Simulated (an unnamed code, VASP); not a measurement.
# SbP: VASP beside the unnamed code, part 2 of 2

One calculation is typed for both programs; each brings its own data sets. How far apart do they land? The cell is generated by rule, not measured, and may not be a known phase. The cell is taken from a series of runs on this material, whose earlier steps may have relaxed, scaled, displaced or heated it; both programs get it as it stands.

VASP 6.6.1 and the unnamed code.

So far. Step 2 (VASP: single point, LDA, pair 1): The run ends at a pressure of -0.16 GPa, with forces up to 0.51 eV/Å. Step 3 (unnamed code: single point, LDA, pair 1): The run ends at a pressure of -0.30 GPa, with forces up to 0.49 eV/Å.

## 5. VASP: single point, LDA, pair 2

Level of this step: LDA; plane waves and PAW (Sb, P); invented cell (VASP).

With cell and atoms fixed, the geometry can't cause a difference; cores, projectors, grids and the points listed under the comparison can.

The input, INCAR:

```
SYSTEM = SbP
PREC = Accurate
ENCUT = 500
EDIFF = 1E-06
NELM = 120
ISMEAR = 1
SIGMA = 0.15
LREAL = .FALSE.
ALGO = Normal
GGA = PW92
NBANDS = 28
LORBIT = 11
LWAVE = .FALSE.
LCHARG = .FALSE.
ISIF = 2
LASPH = .TRUE.
GGA_COMPAT = .FALSE.
KPAR = 2
```

The input, POSCAR:

```
SbP
1.0
    0.0000000000     -3.0787780828     -3.0787780828
    0.0000000000      3.0787780828     -3.0787780828
   12.3151123313      0.0000000000      0.0000000000
Sb P
4 4
Direct
    0.5241050387      0.5732099993      0.2500000000
    0.4758949613      0.4267900007      0.7500000000
    0.9846470009      0.9703829824      0.0000000000
    0.0153529991      0.0296170176      0.5000000000
    0.9636044935      0.4488794978      0.8750000000
    0.0363955065      0.5511205022      0.3750000000
    0.5191891674      0.8984449716      0.6250000000
    0.4808108326      0.1015550284      0.1250000000
```

The input, KPOINTS:

```
Automatic mesh
0
Gamma
8 8 4
0 0 0
```

The projector-augmented-wave data sets are Sb and P (LDA family, release 64).

Launch:

```
> mpirun -np 2 vasp_std
```

Numbers of over 12 decimals in the logs are rounded to 6 here.

The log of the run:

```text
[banner, memory and clock lines left out]
running    2 mpi-ranks, on    1 nodes
[...]
[... a notice as in an earlier step ...]

 LDA part: xc-table for (Slater(with rela. corr.)+PW92), standard interpolation
 POSCAR, INCAR and KPOINTS ok, starting setup
[...]
entering main loop
       N       E                     dE             d eps       ncg     rms          rms(c)
DAV:   1     0.193595794178E+03    0.19360E+03   -0.13745E+04  5712   0.110E+03
DAV:   2    -0.199821584037E+02   -0.21358E+03   -0.20778E+03  7032   0.185E+02
DAV:   3    -0.397478192893E+02   -0.19766E+02   -0.19321E+02  7108   0.602E+01
DAV:   4    -0.403135349585E+02   -0.56572E+00   -0.55897E+00  7468   0.106E+01
[...]
DAV:  11    -0.394404821218E+02    0.10118E-04   -0.92173E-05  6668   0.373E-02    0.163E-02
DAV:  12    -0.394404807872E+02    0.13346E-05   -0.14210E-05  6876   0.168E-02    0.103E-02
DAV:  13    -0.394404809599E+02   -0.17276E-06   -0.10149E-06  3868   0.487E-03
   1 F= -.39440481E+02 E0= -.39439274E+02  d E =-.362214E-02
```

Parts of OUTCAR (step 5):

```text
  Total       -1.1426259     -1.5178021     -0.3751305      0.0000000     -0.7118196      0.0000000
  in kB       -7.8413259    -10.4159905     -2.5743514      0.0000000     -4.8848967      0.0000000
  external PRESSURE =      -6.9438893 kB  Pullay stress =       0.0000000 kB

 POSITION                                       TOTAL-FORCE (eV/Angst)
 -----------------------------------------------------------------------------------
      3.07878      0.15118     -3.37839         0.131746      0.372305     -0.564176
      9.23633     -0.15118     -2.77917         0.131746     -0.372305      0.564176
      0.00000     -0.04392     -6.01910         0.275437      0.076715      0.232254
      6.15756      0.04392     -0.13845         0.275437     -0.076715     -0.232254
     10.77572     -1.58472     -4.34872        -0.143327     -0.020448      0.004041
      4.61817      1.58472     -1.80883        -0.143327      0.020448     -0.004041
      7.69695      1.16764     -4.36458        -0.263856      0.146700     -0.069055
      1.53939     -1.16764     -1.79298        -0.263856     -0.146700      0.069055
 -----------------------------------------------------------------------------------
    total drift:                                0.000044     -0.000000     -0.000000

  FREE ENERGIE OF THE ION-ELECTRON SYSTEM (eV)
  ---------------------------------------------------
  free  energy   TOTEN  =       -39.4404809599 eV

  energy  without entropy=      -39.4368588245  energy(sigma->0) =      -39.43927358

[... 2 parts as in an earlier step ...]

[... 1 further part left out ...]
[key lines of the parts left out:]
E-fermi :   5.1013
```

The run ends at a pressure of -0.69 GPa, with forces up to 0.69 eV/Å.

## 6. The unnamed code: single point, LDA, pair 2

The same cell, functional (in two slightly different forms), mesh and smearing now go to the unnamed code, which takes its cutoff from its data sets.

The cell is taken from a series of runs on this material, whose earlier steps may have relaxed, scaled, displaced or heated it; both programs get it as it stands.

The input, input.yaml:

```yaml
crystal:
  lattice:
    - [0.0, -3.0787780828, -3.0787780828]
    - [0.0, 3.0787780828, -3.0787780828]
    - [12.3151123313, 0.0, 0.0]
  atoms:
    - { symbol: Sb, position: [0.5241050387, 0.5732099993, 0.25] }
    - { symbol: Sb, position: [0.4758949613, 0.4267900007, 0.75] }
    - { symbol: Sb, position: [-0.0153529991, -0.0296170176, 0.0] }
    - { symbol: Sb, position: [0.0153529991, 0.0296170176, 0.5] }
    - { symbol: P, position: [-0.0363955065, 0.4488794978, 0.875] }
    - { symbol: P, position: [0.0363955065, 0.5511205022, 0.375] }
    - { symbol: P, position: [0.5191891674, -0.1015550284, 0.625] }
    - { symbol: P, position: [0.4808108326, 0.1015550284, 0.125] }
kpoints:
  mp_grid: { grid: [8, 8, 4] }
hamiltonian:
  xc: lda
scf:
  occupations: { method: methfessel_paxton, width: 0.15 }
output:
  forces: true
  stress: true
  eigenvalues: true
```

Launch:

```
> dft run input.yaml --threads 4 --pin off --max-ram 7168MiB --backend cpu --events-out ev --progress --plain --runs-dir out
```

The log of the run:

```text
[...]
Crystal: 8 atoms, lattice volume = 233.467 Å³
Basis set: ecut = 420 eV, 4513 PW (Γ)
Bands: 48, of which v1, the nominal top of the filled ones, is band 40 counted from 1 (39 counted from 0)
Symmetry: 2 space group operations
[...]
k-points: 102 of 256 (time reversal used)
[...]
k-point 0: bands = [... 36 lower, 4.7395, 5.8939, 5.9135, 6.0704, 6.2749, 6.3488, 6.4682, 7.2798, ... 4 higher]
  k-point 1: bands = [... 36 lower, 5.0167, 5.8319, 5.8909, 6.0997, 6.1629, 6.3619, 6.6355, 7.1598, ... 4 higher]
  k-point 2: bands = [... 36 lower, 5.5100, 5.5100, 5.9464, 5.9464, 6.2822, 6.2822, 6.9057, 6.9057, ... 4 higher]
  k-point 101: bands = [... 36 lower, 6.0334, 6.0334, 6.4548, 6.4548, 6.8699, 6.8699, 7.2997, 7.2997, ... 4 higher]
[key lines of the parts left out:]
SCF converged after 8 iterations
Free energy (F): -28243.263814 eV
Fermi energy:    6.757161 eV
P = ⅓ Tr σ = -0.8373 GPa (-8.373 kbar)
```

Wall time 20 s (4 threads of Arm Neoverse V2, shared host); peak memory 1 GiB.

The run ends at a pressure of -0.84 GPa, with forces up to 0.67 eV/Å.

## 7. Comparison

What differs besides the data sets and the points named for the pairs above, as far as they apply: the data sets hold 80 valence electrons in the unnamed code (on its default PAW (the set named soft_2) files) and 40 in VASP. Total energies have different zeros and are not compared.

Compared:

| quantity | unnamed code | VASP | difference |
| --- | --- | --- | --- |
| pressure (GPa) | -0.84 | -0.69 | -0.14 |

Forces (eV/Å; atoms numbered as in POSCAR):

| atom | unnamed code x, y, z | VASP x, y, z |
| --- | --- | --- |
| Sb1 | 0.131, 0.370, -0.545 | 0.132, 0.372, -0.564 |
| Sb2 | 0.131, -0.370, 0.545 | 0.132, -0.372, 0.564 |
| Sb3 | 0.271, 0.098, 0.214 | 0.275, 0.077, 0.232 |
| Sb4 | 0.271, -0.098, -0.214 | 0.275, -0.077, -0.232 |
| P5 | -0.141, -0.029, 0.023 | -0.143, -0.020, 0.004 |
| P6 | -0.141, 0.029, -0.023 | -0.143, 0.020, -0.004 |
| P7 | -0.262, 0.143, -0.062 | -0.264, 0.147, -0.069 |
| P8 | -0.262, -0.143, 0.062 | -0.264, -0.147, 0.069 |

The forces differ by 12 meV/Å r.m.s., which is 4.8 % of the r.m.s. force of 0.246 eV/Å (both taken over all components).

## 8. VASP: single point, LDA, pair 3

With cell and atoms fixed, the geometry can't cause a difference; cores, projectors, grids and the points listed under the comparison can.

INCAR is that of step 5.

The input, POSCAR:

```
SbP
1.0
    0.0000000000     -3.0787780828     -3.0787780828
    0.0000000000      3.0787780828     -3.0787780828
   12.3151123313      0.0000000000      0.0000000000
Sb P
4 4
Direct
    0.5321400516      0.5976133324      0.2500000000
    0.4678599484      0.4023866676      0.7500000000
    0.9795293345      0.9605106432      0.0000000000
    0.0204706655      0.0394893568      0.5000000000
    0.9514726580      0.4318393304      0.8750000000
    0.0485273420      0.5681606696      0.3750000000
    0.5255855565      0.8645932955      0.6250000000
    0.4744144435      0.1354067045      0.1250000000
```

KPOINTS is that of step 5.

Launch:

```
> mpirun -np 2 vasp_std
```

The log of the run:

```text
[... set-up lines as in an earlier step ...]
 entering main loop
       N       E                     dE             d eps       ncg     rms          rms(c)
DAV:   1     0.193091344279E+03    0.19309E+03   -0.13742E+04  5712   0.110E+03
DAV:   2    -0.201633209416E+02   -0.21325E+03   -0.20758E+03  7036   0.185E+02
DAV:   3    -0.398512294126E+02   -0.19688E+02   -0.19233E+02  7136   0.601E+01
DAV:   4    -0.404086624304E+02   -0.55743E+00   -0.55082E+00  7472   0.105E+01
[...]
DAV:  10    -0.395340234041E+02   -0.18658E-04   -0.36066E-04  7068   0.861E-02    0.715E-02
DAV:  11    -0.395340110506E+02    0.12354E-04   -0.79885E-05  6728   0.387E-02    0.224E-02
DAV:  12    -0.395340117974E+02   -0.74684E-06   -0.79706E-06  7064   0.135E-02
   1 F= -.39534012E+02 E0= -.39533674E+02  d E =-.101254E-02
```

From OUTCAR (step 8):

```text
  Total       -2.0152703     -2.9918010     -1.1641386      0.0000000     -0.8564010      0.0000000
  in kB      -13.8298907    -20.5313799     -7.9889576      0.0000000     -5.8770933      0.0000000
  external PRESSURE =     -14.1167427 kB  Pullay stress =       0.0000000 kB

 POSITION                                       TOTAL-FORCE (eV/Angst)
 -----------------------------------------------------------------------------------
      3.07878      0.20158     -3.47826         0.155592      0.484830     -0.691452
      9.23633     -0.20158     -2.67930         0.155592     -0.484830      0.691452
      0.00000     -0.05855     -5.97295         0.461856      0.139087      0.256346
      6.15756      0.05855     -0.18460         0.461856     -0.139087     -0.256346
     10.77572     -1.59984     -4.25891        -0.215866      0.014294     -0.104625
      4.61817      1.59984     -1.89865        -0.215866     -0.014294      0.104625
      7.69695      1.04373     -4.28005        -0.401582      0.366025     -0.230038
      1.53939     -1.04373     -1.87750        -0.401582     -0.366025      0.230038
 -----------------------------------------------------------------------------------
    total drift:                                0.000074     -0.000000      0.000000

  FREE ENERGIE OF THE ION-ELECTRON SYSTEM (eV)
  ---------------------------------------------------
  free  energy   TOTEN  =       -39.5340117974 eV

  energy  without entropy=      -39.5329992607  energy(sigma->0) =      -39.53367429

[... 2 parts as in an earlier step ...]

[... 1 further part left out ...]
[key lines of the parts left out:]
E-fermi :   5.0795
```

The run ends at a pressure of -1.41 GPa, with forces up to 0.86 eV/Å.

## 9. The unnamed code: single point, LDA, pair 3

The same cell, functional (in two slightly different forms), mesh and smearing now go to the unnamed code, which takes its cutoff from its data sets.

The cell is taken from a series of runs on this material, whose earlier steps may have relaxed, scaled, displaced or heated it; both programs get it as it stands.

input.yaml, the sections that differ from step 6:

```yaml
crystal:
  lattice:
    - [0.0, -3.0787780828, -3.0787780828]
    - [0.0, 3.0787780828, -3.0787780828]
    - [12.3151123313, 0.0, 0.0]
  atoms:
    - { symbol: Sb, position: [0.5321400516, 0.5976133324, 0.25] }
    - { symbol: Sb, position: [0.4678599484, 0.4023866676, 0.75] }
    - { symbol: Sb, position: [-0.0204706655, -0.0394893568, 0.0] }
    - { symbol: Sb, position: [0.0204706655, 0.0394893568, 0.5] }
    - { symbol: P, position: [-0.048527342, 0.4318393304, 0.875] }
    - { symbol: P, position: [0.048527342, 0.5681606696, 0.375] }
    - { symbol: P, position: [0.5255855565, -0.1354067045, 0.625] }
    - { symbol: P, position: [0.4744144435, 0.1354067045, 0.125] }
# kpoints, hamiltonian, scf, output: as in step 6
```

Launch:

```
> dft run input.yaml --threads 4 --pin off --max-ram 7168MiB --backend cpu --events-out ev --progress --plain --runs-dir out
```

The log of the run:

```text
[...]
Crystal: 8 atoms, lattice volume = 233.467 Å³
Basis set: ecut = 420 eV, 4513 PW (Γ)
Bands: 48, of which v1, the nominal top of the filled ones, is band 40 counted from 1 (39 counted from 0)
Symmetry: 2 space group operations
[...]
k-points: 102 of 256 (time reversal used)
[...]
k-point 0: bands = [... 36 lower, 4.8800, 5.6689, 5.8925, 6.0380, 6.2222, 6.4055, 6.5165, 7.2424, ... 4 higher]
  k-point 1: bands = [... 36 lower, 5.1254, 5.6778, 5.8880, 6.0971, 6.1099, 6.3473, 6.6939, 7.1381, ... 4 higher]
  k-point 2: bands = [... 36 lower, 5.5063, 5.5063, 5.9931, 5.9931, 6.1903, 6.1903, 6.9325, 6.9325, ... 4 higher]
  k-point 101: bands = [... 36 lower, 5.7785, 5.7785, 6.3110, 6.3110, 6.8714, 6.8714, 7.4145, 7.4145, ... 4 higher]
[key lines of the parts left out:]
SCF converged after 9 iterations
Free energy (F): -28243.356415 eV
Fermi energy:    6.735977 eV
P = ⅓ Tr σ = -1.5577 GPa (-15.577 kbar)
```

The job ended after 23 s (4 threads of Arm Neoverse V2, shared host; peak memory 1 GiB).

The run ends at a pressure of -1.56 GPa, with forces up to 0.83 eV/Å.

## 10. Side by side

What differs besides the data sets and the points named for the pairs above, as far as they apply: the data sets hold 80 valence electrons in the unnamed code (on its default PAW (the set named soft_2) files) and 40 in VASP. Total energies have different zeros and are not compared.

The two programs side by side:

| quantity | unnamed code | VASP | difference |
| --- | --- | --- | --- |
| pressure (GPa) | -1.56 | -1.41 | -0.15 |

Forces (eV/Å; atoms numbered as in POSCAR):

| atom | unnamed code x, y, z | VASP x, y, z |
| --- | --- | --- |
| Sb1 | 0.154, 0.480, -0.665 | 0.156, 0.485, -0.691 |
| Sb2 | 0.154, -0.480, 0.665 | 0.156, -0.485, 0.691 |
| Sb3 | 0.453, 0.164, 0.234 | 0.462, 0.139, 0.256 |
| Sb4 | 0.453, -0.164, -0.234 | 0.462, -0.139, -0.256 |
| P5 | -0.211, 0.004, -0.082 | -0.216, 0.014, -0.105 |
| P6 | -0.211, -0.004, 0.082 | -0.216, -0.014, 0.105 |
| P7 | -0.395, 0.360, -0.219 | -0.402, 0.366, -0.230 |
| P8 | -0.395, -0.360, 0.219 | -0.402, -0.366, 0.230 |

The forces differ by 15 meV/Å r.m.s., which is 4.4 % of the r.m.s. force of 0.347 eV/Å (both taken over all components).

## 11. Further runs

Further runs change the set-up of one program: the unnamed code's method, potentials or start, or VASP's data sets, cutoff or form of LDA. The table gives the unnamed code less VASP for each quantity, since a change that brings one quantity closer may part another.

| run | r.m.s. force difference (meV/Å) | pressure (GPa) |
| --- | --- | --- |
| as above | 15 | -0.15 |
| VASP with the data sets Sb_d_GW and P | 3.6 | 0.0093 |

## 12. Summary of results

- r.m.s. force difference (single point, LDA, pair 1): 8.8 meV/Å
- r.m.s. force difference (single point, LDA, pair 2): 4.8 % of the r.m.s. force
- r.m.s. force difference (single point, LDA, pair 3): 4.4 % of the r.m.s. force

What this shows: The r.m.s. force difference is 4.8 % of the r.m.s. force (single point, LDA, pair 2), beyond the 3 % picked in this series as the mark of a large difference. The data sets hold unlike numbers of valence electrons (80 in the unnamed code and 40 in VASP), so part of the differences may come from the potentials. Single point, LDA, pair 3, VASP with the data sets Sb_d_GW and P: r.m.s. force difference goes from 15 to 3.6 meV/Å; the difference in pressure goes from -0.15 to 0.0093 GPa. Such differences can come from data sets, numerical settings and the points named under the comparisons, not from the functional's error against experiment.

[Lines on the potential files, build, host, timing and source positions are cut from VASP's logs without a mark.]

[Logs are printed without paths, hosts, clocks, repeated set-up lines and the standing remarks that a program may print on its own settings, such as how far it seeks lower states.]

[Hosts, paths, dates, database ids (printed as entryN), source tags and the programs' standing remarks are cut or masked in the printed files.]

[VASP runs that did not converge can be left out without a line of their own.]
